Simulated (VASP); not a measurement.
HCl (space group Cmc2_1): computed properties

Calculation: r2SCAN meta-GGA, VASP's PBE PAW potentials (set 64) (plane waves; VASP).

* **space group**: Cmc2_1 (36)
* **cell**: a = 5.8490 Å, b = 4.9464 Å, c = 5.1574 Å, α = 90.00°, β = 90.00°, γ = 90.00°
* **volume per atom**: 18.65 Å³/atom
* **band gap (over mesh and band path)**: 6.49 eV
* **smallest direct gap (over mesh and band path)**: 6.49 eV
* **band-edge character**: direct, Γ to Γ
* **density**: 1.62 g/cm³
* **mean ε∞ (independent particles)**: 2.57

Space group Cmc2₁ (No. 36); a = 5.8490 Å, b = 4.9464 Å, c = 5.1574 Å, α = 90.00°, β = 90.00°, γ = 90.00°

| atom | site | symmetry | x | y | z |
|---|---|---|---|---|---|
| H | 4a | m.. | 0.0000 | 0.0611 | 0.3246 |
| Cl | 4a | m.. | 0.0000 | 0.2447 | 0.5054 |
(The calculation used a cell of 4 atoms; values per cell refer to that cell.)

The structure comes from a measured HCl entry (Cmc2_1) of the Crystallography Open Database, whose conditions weren't checked. It was relaxed first, which changed the volume by -6 %. Symmetry was kept, so distortions that lower it aren't found.
